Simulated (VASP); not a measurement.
```
AgInTe2
1.0
   -3.25314     3.25314     6.43422
    3.25314    -3.25314     6.43422
    3.25314     3.25314    -6.43422
In Ag Te
2 2 4
Direct
  0.50653   0.47368   0.97091
  0.23911   0.75918   0.50439
  0.99835   0.98795   0.99868
  0.75228   0.27202   0.52236
  0.37529   0.38657   0.50535
  0.61220   0.12581   0.99917
  0.87494   0.86178   0.48379
  0.14131   0.63303   0.01535
```

All values below come from PBE GGA, VASP's PBE PAW potentials (set 64) (plane waves; VASP). Numerical set-up: 300 eV cut-off, 3×3×4 Γ-centred mesh, Fermi-Dirac smearing of 0.050 eV, potentials In_d Ag Te.

At this cut-off the stress carries a Pulay error, which pulls relaxed volumes low.

Q: Give the stress tensor in GPa (positive for a compressed cell).

A: 
```
 1.73  -0.35  -0.14
-0.35   2.08  -0.25
-0.14  -0.25   1.74
```
The pressure is its mean diagonal, 1.85 GPa.

The structure comes from a computed database's InAgTe2 entry; how it stands against other phases isn't given here. The cell was not relaxed at this level.
